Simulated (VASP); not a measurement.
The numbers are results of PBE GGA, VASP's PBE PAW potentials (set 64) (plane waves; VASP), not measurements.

A VASP calculation is set up with these files.

KPOINTS:
```
Automatic mesh
0
Gamma
5 5 5
0 0 0
```

### POSCAR
```
CsPbBr3
1
    6.0765260000     0.0000000000     0.0000000000
    0.0000000000     6.0765260000     0.0000000000
    0.0000000000     0.0000000000     6.0765260000
Cs Pb Br
1 1 3
Direct
  0.0000000000   0.0000000000   0.0000000000
  0.5000000000   0.5000000000   0.5000000000
  0.5000000000   0.5000000000   0.0000000000
  0.0000000000   0.5000000000   0.5000000000
  0.5000000000   0.0000000000   0.5000000000
```

INCAR:
```
SYSTEM = CsPbBr3
PREC = Accurate
ENCUT = 300
EDIFF = 1E-6
NELM = 100
ALGO = Normal
LREAL = .FALSE.
LASPH = .TRUE.
ISMEAR = -1
SIGMA = 0.01
GGA = PE
LMAXMIX = 4
LWAVE = .FALSE.
LCHARG = .FALSE.
ISIF = 2
```

POTCAR, in this order: Cs_sv Pb_d Br (PBE.64 set). Program: vasp_std.

What VASP printed:

### OUTCAR
```
 ion  position               nearest neighbor table
   1  0.000  0.000  0.000-
   2  0.500  0.500  0.500-   3 3.04   4 3.04   5 3.04   3 3.04   5 3.04   4 3.04
   3  0.500  0.500  0.000-   2 3.04   2 3.04
   4  0.000  0.500  0.500-   2 3.04   2 3.04
   5  0.500  0.000  0.500-   2 3.04   2 3.04
  LATTYP: Found a simple cubic cell.
 ALAT       =     6.0765260000
 Subroutine PRICEL returns:
 Original cell was already a primitive cell.
 Subroutine GETGRP returns: Found 48 space group operations
The static configuration has the point symmetry O_h .
The dynamic configuration has the point symmetry O_h .
 Subroutine INISYM returns: Found 48 space group operations
 Subroutine IBZKPT returns following result:
 Found     10 irreducible k-points:

 Following reciprocal coordinates:
            Coordinates               Weight
  0.000000  0.000000  0.000000      1.000000
  0.200000  0.000000  0.000000      6.000000
  0.400000  0.000000  0.000000      6.000000
  0.200000  0.200000  0.000000     12.000000
  0.400000  0.200000  0.000000     24.000000
  0.400000  0.400000  0.000000     12.000000
...
```

**OSZICAR**
```
       N       E                     dE             d eps       ncg     rms          rms(c)
DAV:   1     0.313321297831E+03    0.31332E+03   -0.14431E+04   528   0.982E+02
DAV:   2     0.171570129359E+02   -0.29616E+03   -0.29197E+03   668   0.279E+02
DAV:   3    -0.155237872761E+02   -0.32681E+02   -0.32554E+02   576   0.103E+02
DAV:   4    -0.165996091023E+02   -0.10758E+01   -0.10737E+01   686   0.262E+01
DAV:   5    -0.166235170507E+02   -0.23908E-01   -0.23874E-01   644   0.285E+00    0.379E+00
DAV:   6    -0.159393583633E+02    0.68416E+00   -0.12609E+00   794   0.105E+01    0.216E+00
DAV:   7    -0.158754973457E+02    0.63861E-01   -0.57550E-01   792   0.394E+00    0.104E+00
DAV:   8    -0.158868522401E+02   -0.11355E-01   -0.77137E-02   658   0.221E+00    0.211E-01
DAV:   9    -0.158852511221E+02    0.16011E-02   -0.14315E-02   736   0.856E-01    0.112E-01
DAV:  10    -0.158857192562E+02   -0.46813E-03   -0.13808E-03   590   0.206E-01    0.396E-02
DAV:  11    -0.158858172367E+02   -0.97981E-04   -0.20715E-04   608   0.927E-02    0.981E-03
DAV:  12    -0.158858139526E+02    0.32842E-05   -0.34595E-05   718   0.634E-02    0.297E-03
DAV:  13    -0.158858142915E+02   -0.33889E-06   -0.27487E-06   564   0.939E-03
   1 F= -.15885814E+02 E0= -.15885814E+02  d E =-.145102E-11
```

OUTCAR:
```
------------------------ aborting loop because EDIFF is reached ----------------------------------------
  FORCE on cell =-STRESS in cart. coord.  units (eV):
  Direction    XX          YY          ZZ          XY          YZ          ZX
  --------------------------------------------------------------------------------------
  Total       -1.0664995     -1.0664995     -1.0664995      0.0000000      0.0000000      0.0000000
  in kB       -7.6156181     -7.6156181     -7.6156181      0.0000000      0.0000000      0.0000000
  external PRESSURE =      -7.6156181 kB  Pullay stress =       0.0000000 kB
  volume of cell :      224.37
      direct lattice vectors                 reciprocal lattice vectors
     6.076526000  0.000000000  0.000000000     0.164567715  0.000000000  0.000000000
     0.000000000  6.076526000  0.000000000     0.000000000  0.164567715  0.000000000
     0.000000000  0.000000000  6.076526000     0.000000000  0.000000000  0.164567715
 POSITION                                       TOTAL-FORCE (eV/Angst)
 -----------------------------------------------------------------------------------
      0.00000      0.00000      0.00000         0.000000      0.000000      0.000000
      3.03826      3.03826      3.03826         0.000000      0.000000      0.000000
      3.03826      3.03826      0.00000         0.000000      0.000000      0.000000
      0.00000      3.03826      3.03826         0.000000      0.000000      0.000000
      3.03826      0.00000      3.03826         0.000000      0.000000      0.000000
 -----------------------------------------------------------------------------------
    total drift:                                0.000000      0.000000      0.000000
  FREE ENERGIE OF THE ION-ELECTRON SYSTEM (eV)
  ---------------------------------------------------
  free  energy   TOTEN  =       -15.8858142915 eV

  energy  without entropy=      -15.8858142914  energy(sigma->0) =      -15.88581429
```
(Selected blocks of OUTCAR.)

At this cut-off the stress carries a Pulay error, which pulls relaxed volumes low.

The structure is the ideal cubic perovskite of a computed database's CsPbBr3 entry with its cell rescaled, so the stress also reflects that scaling, and the forces vanish by symmetry; how it stands against other phases isn't given here. The cell was not relaxed at this level.
